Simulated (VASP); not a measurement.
Here is the system:

```xyz
2
Lattice="3.2794 0.0000 0.0000 0.0000 3.2865 0.0000 0.0000 0.0000 3.1835" Properties=species:S:1:pos:R:3 pbc="T T T"
In     1.6397     1.6433     1.5917
Pd     0.0861     0.0000     0.0000
```

Computed with PBE GGA, VASP's PBE PAW potentials (set 64) (plane waves; VASP 6.6.1). Numerical set-up: 400 eV cut-off, 10×10×10 Γ-centred mesh, first-order Methfessel-Paxton smearing of 0.10 eV, potentials In_d Pd.

Unless said otherwise, spin-orbit coupling is left out, though it shifts the bands of the heavy elements here.

Problem. What does the run give for the energy per atom (σ→0), pressure, largest force, band gap (on the k-mesh) with the smallest direct gap where there is one?

Solution. 
- band gap (on the k-mesh) = none (metal, semimetal or under 0.01 eV)
- energy per atom (σ→0) = -4.345 eV/atom
- pressure = 7.05 GPa
- largest force = 0.415 eV/Å

Total energies compare only between runs with the same potentials, cut-off and functional.

The compound is PdIn in the CsCl type structure. The cell was not relaxed at this level, atoms are displaced from their ideal sites. The electron count is odd and the run is not spin-polarised, which forces a metal.
